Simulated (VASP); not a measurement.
Sn₃Pd (hypothetical Cu₃Au-type cell, space group Pm-3m): computed properties

Method: r2SCAN meta-GGA, VASP's PBE PAW potentials (set 64) (plane waves; VASP).

```yaml
space_group: Pm-3m (221)
cell: a = b = c = 4.515 Å, α = β = γ = 90.00°
volume_per_atom: 23.00 Å³/atom
band gap (over mesh and band path): none (metal, semimetal or under 0.01 eV)
band_gap_with_spin_orbit_coupling: none (metallic)
density: 8.35 g/cm³
```

```
CELL_PARAMETERS angstrom
      4.51463     0.00000     0.00000
      0.00000     4.51463     0.00000
      0.00000     0.00000     4.51463
ATOMIC_POSITIONS crystal
  Pd 0.00000 0.00000 0.00000
  Sn 0.00000 0.50000 0.50000
  Sn 0.50000 0.00000 0.50000
  Sn 0.50000 0.50000 0.00000
```

Unless said otherwise, spin-orbit coupling is left out, though it shifts the bands of the heavy elements here.

The starting structure comes from an entry of the Crystallography Open Database listed as Sn3Pd (Pm-3m, a = 3.976 Å). Relaxing it changed the volume by +46 %, far more than a functional's error: the listed cell fits Pd3Sn, with the two elements swapped in the entry. The cubic Sn3Pd computed here is thus a hypothetical crystal, not a measured phase. Symmetry was kept, so distortions that lower it aren't found.
